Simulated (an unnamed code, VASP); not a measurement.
# AlN: VASP beside the unnamed code, part 2 of 2

Aim: how closely do two programs agree when they are given the same cell, functional and k mesh? The structure shown is the end of the unnamed-code relaxation below.

VASP 6.6.1 and the unnamed code.

So far. Step 3 (VASP: single point, PBEsol, pair 1): The run ends at a pressure of 3.92 GPa.

## (6) VASP: single point, PBEsol, pair 2

Level of this step: PBEsol; plane waves and PAW (Al, N) (VASP).

The same cell, functional, mesh and smearing now go to VASP, with its own data sets.

INCAR

```
SYSTEM = AlN
PREC = Accurate
ENCUT = 600
EDIFF = 1E-06
NELM = 120
ISMEAR = -1
SIGMA = 0.02
LREAL = .FALSE.
ALGO = Normal
GGA = PS
NBANDS = 14
LORBIT = 11
LWAVE = .FALSE.
LCHARG = .FALSE.
ISIF = 2
LASPH = .TRUE.
GGA_COMPAT = .FALSE.
EFERMI = MIDGAP
```

POSCAR

```
AlN
1.0
    3.0023420600      0.0000000000      0.0000000000
    0.0000000000      3.0023420600      0.0000000000
    0.0000000000      0.0000000000      4.5113071168
Al N
2 2
Direct
    0.0000000000      0.0000000000      0.0000000000
    0.5000000000      0.5000000000      0.5000000000
    0.5000000000      0.0000000000      0.7500000000
    0.0000000000      0.5000000000      0.2500000000
```

KPOINTS

```
Automatic mesh
0
Gamma
9 9 6
0 0 0
```

PAW data sets: Al and N (PBE family, release 64).

Run with:

```console
mpirun -np 1 vasp_std
```

Numbers of over 12 decimals in the logs are rounded to 6 here.

Output:

```text
[banner, memory and clock lines left out]
running    1 mpi-ranks, on    1 nodes
[...]
[... a notice as in an earlier step ...]

 LDA part: xc-table for (Slater+PW92), standard interpolation
 POSCAR, INCAR and KPOINTS ok, starting setup
[...]
entering main loop
       N       E                     dE             d eps       ncg     rms          rms(c)
DAV:   1     0.509439784418E+02    0.50944E+02   -0.79266E+03  1696   0.112E+03
DAV:   2    -0.314576781033E+02   -0.82402E+02   -0.75729E+02  2286   0.229E+02
DAV:   3    -0.356774263148E+02   -0.42197E+01   -0.42040E+01  2304   0.554E+01
DAV:   4    -0.357076495009E+02   -0.30223E-01   -0.30218E-01  1884   0.517E+00
[...]
DAV:  11    -0.311545658652E+02    0.96317E-04   -0.19620E-04  2160   0.113E-01    0.315E-02
DAV:  12    -0.311545647733E+02    0.10918E-05   -0.59177E-06  2076   0.227E-02    0.641E-03
DAV:  13    -0.311545642657E+02    0.50768E-06   -0.31786E-06  2088   0.144E-02
   1 F= -.31154564E+02 E0= -.31154564E+02  d E =0.000000E+00
```

Parts of OUTCAR (step 6):

```text
  Total        2.3703392      2.3703392     -0.0097685      0.0000000      0.0000000      0.0000000
  in kB       93.3895630     93.3895630     -0.3848727      0.0000000      0.0000000      0.0000000
  external PRESSURE =      62.1314178 kB  Pullay stress =       0.0000000 kB

 POSITION                                       TOTAL-FORCE (eV/Angst)
 -----------------------------------------------------------------------------------
      0.00000      0.00000      0.00000        -0.000000      0.000000     -0.000000
      1.50117      1.50117      2.25565         0.000000     -0.000000      0.000000
      1.50117      0.00000      3.38348         0.000000     -0.000000     -0.000000
      0.00000      1.50117      1.12783         0.000000     -0.000000     -0.000000
 -----------------------------------------------------------------------------------
    total drift:                                0.000000      0.000000     -0.000000

  FREE ENERGIE OF THE ION-ELECTRON SYSTEM (eV)
  ---------------------------------------------------
  free  energy   TOTEN  =       -31.1545642657 eV

  energy  without entropy=      -31.1545642657  energy(sigma->0) =      -31.15456427

[... 1 part as in an earlier step ...]

[... 2 further parts left out ...]
[key lines of the parts left out:]
E-fermi :   7.8493
```

The run ends at a pressure of 6.21 GPa.

## (7) Comparison

The two programs side by side:

```csv
quantity,unnamed code,VASP,difference
pressure (GPa),6.26,6.21,+0.04
gap on the k mesh (eV),3.210,3.202,+0.008
```

A gap on the mesh is an upper bound, since the band edges may lie between its points.

## (8) the unnamed code: relaxation, PBEsol

This run makes the geometry at which the two programs are then compared. The cell compared in this pair holds 41.54 Å³, against 40.67 Å³ for the pair before.

The structure compared here is the end of the unnamed-code relaxation.

input.yaml

```yaml
crystal:
  lattice:
    - [3.06424602, 0.0, 0.0]
    - [0.0, 3.06424602, 0.0]
    - [0.0, 0.0, 4.403534626]
  atoms:
    - { symbol: Al, position: [0.0, 0.0, 0.0] }
    - { symbol: Al, position: [0.5, 0.5, 0.5] }
    - { symbol: "N", position: [0.5, 0.0, 0.75] }
    - { symbol: "N", position: [0.0, 0.5, 0.25] }
kpoints:
  mp_grid: { grid: [9, 9, 6] }
scf:
  occupations: { method: fermi_dirac, width: 0.02 }
hamiltonian:
  xc: pbesol
  pseudopotentials: { kind: paw, paw: { folder: soft_1 }, xc_functional: pbe }
basis:
  ecutwfc: 600
output:
  forces: true
  stress: true
relax:
  f_tol: 0.005
  max_steps: 70
  cell: { stress_tol: 0.02, p_target: 0, fix: [a, b, alpha, beta, gamma] }
```

Run with:

```console
dft run input.yaml --threads 8 --pin off --max-ram 18432MiB --backend cpu --events-out ev --progress --plain --runs-dir out
```

Output:

```text
[...]
Crystal: 4 atoms, lattice volume = 41.347 Å³
Basis set: ecut = 600 eV, 1393 PW (Γ), exchange–correlation on 50×50×72 points (8 copies of the dense FFT grid, shifted against one another)
Bands: 12, of which v1, the nominal top of the filled ones, is band 8 counted from 1 (7 counted from 0)
Symmetry: 16 space group operations
[...]
k-points: 60 of 486 (time reversal used)
[...]
-0.000000       0.000000       0.001424
  P = ⅓ Tr σ = 1.8953 GPa (18.953 kbar)
--- Relaxed structure (3 steps of the walk, 3 accepted, 1 SCFs on fresh bases) ---
[...]
cell:  # Å, volume = 41.5419 Å³
    - [3.06424602, 0.0, 0]
    - [0.0, 3.06424602, 0]
    - [0, 0, 4.424249]
  atoms:
    - { symbol: Al, position: [0, 0, 0] }
    - { symbol: Al, position: [0.5, 0.5, 0.5] }
    - { symbol: N, position: [0.5, 0, 0.75] }
    - { symbol: N, position: [0, 0.5, 0.25] }
[key lines of the parts left out:]
SCF converged after 8 iterations
Free energy (F): -1811.834581 eV
Fermi energy:    8.568035 eV
```

Together with a second run for the bands (not shown), it took 6.8 s on 8 threads of Arm Neoverse N1, shared host.

## (9) VASP: single point, PBEsol, pair 3

The same cell, functional, mesh and smearing now go to VASP, with its own data sets.

INCAR is that of step 6.

POSCAR

```
AlN
1.0
    3.0642460200      0.0000000000      0.0000000000
    0.0000000000      3.0642460200      0.0000000000
    0.0000000000      0.0000000000      4.4242494925
Al N
2 2
Direct
    0.0000000000      0.0000000000      0.0000000000
    0.5000000000      0.5000000000      0.5000000000
    0.5000000000      0.0000000000      0.7500000000
    0.0000000000      0.5000000000      0.2500000000
```

KPOINTS is that of step 6.

Run with:

```console
mpirun -np 1 vasp_std
```

Output:

```text
[... set-up lines as in an earlier step ...]
 entering main loop
       N       E                     dE             d eps       ncg     rms          rms(c)
DAV:   1     0.479909368507E+02    0.47991E+02   -0.78900E+03  1696   0.112E+03
DAV:   2    -0.316342975900E+02   -0.79625E+02   -0.72307E+02  2284   0.226E+02
DAV:   3    -0.356651604642E+02   -0.40309E+01   -0.40144E+01  2346   0.524E+01
DAV:   4    -0.356941967049E+02   -0.29036E-01   -0.29032E-01  1830   0.500E+00
[...]
DAV:  10    -0.312184836441E+02   -0.32716E-03   -0.15969E-03  1974   0.298E-01    0.159E-01
DAV:  11    -0.312183860936E+02    0.97551E-04   -0.20437E-04  2142   0.113E-01    0.324E-02
DAV:  12    -0.312183851651E+02    0.92844E-06   -0.64280E-06  2112   0.240E-02
   1 F= -.31218385E+02 E0= -.31218385E+02  d E =0.000000E+00
```

From OUTCAR (step 9):

```text
  Total        0.7025472      0.7025472     -0.0351126      0.0000000      0.0000000      0.0000000
  in kB       27.0956287     27.0956287     -1.3542111      0.0000000      0.0000000      0.0000000
  external PRESSURE =      17.6123487 kB  Pullay stress =       0.0000000 kB

 POSITION                                       TOTAL-FORCE (eV/Angst)
 -----------------------------------------------------------------------------------
      0.00000      0.00000      0.00000         0.000000     -0.000000     -0.000000
      1.53212      1.53212      2.21212        -0.000000     -0.000000     -0.000000
      1.53212      0.00000      3.31819         0.000000      0.000000      0.000000
      0.00000      1.53212      1.10606         0.000000      0.000000      0.000000
 -----------------------------------------------------------------------------------
    total drift:                                0.000000      0.000000     -0.000000

  FREE ENERGIE OF THE ION-ELECTRON SYSTEM (eV)
  ---------------------------------------------------
  free  energy   TOTEN  =       -31.2183851651 eV

  energy  without entropy=      -31.2183851651  energy(sigma->0) =      -31.21838517

[... 1 part as in an earlier step ...]

[... 2 further parts left out ...]
[key lines of the parts left out:]
E-fermi :   7.5538
```

The run ends at a pressure of 1.76 GPa.

## (10) Comparison

Both answers:

```csv
quantity,unnamed code,VASP,difference
pressure (GPa),1.90,1.76,+0.13
gap on the k mesh (eV),3.230,3.222,+0.008
```

A gap on the mesh is an upper bound, since the band edges may lie between its points.

## (11) Summary of results

| Item | Value |
| --- | --- |
| difference in gap on the k mesh (single point, PBEsol, pair 1) | 0.0066 eV |
| difference in gap on the k mesh (single point, PBEsol, pair 2) | 0.0077 eV |
| difference in gap on the k mesh (single point, PBEsol, pair 3) | 0.0079 eV |

What this shows: The difference in gap on the k mesh is 0.0079 eV (single point, PBEsol, pair 3), within the 0.08 eV picked in this series as the mark of a large difference. 3 further pairs of this series are not shown here. How closely two codes agree says nothing of how well the functional describes the real material.

[Lines on the potential files, build, host, timing and source positions are cut from VASP's logs without a mark.]

[Logs are printed without paths, hosts, clocks, repeated set-up lines and the standing remarks that a program may print on its own settings, such as how far it seeks lower states.]

[Hosts, paths, dates, database ids (printed as entryN), source tags and the programs' standing remarks are cut or masked in the printed files.]

[VASP runs that did not converge can be left out without a line of their own.]
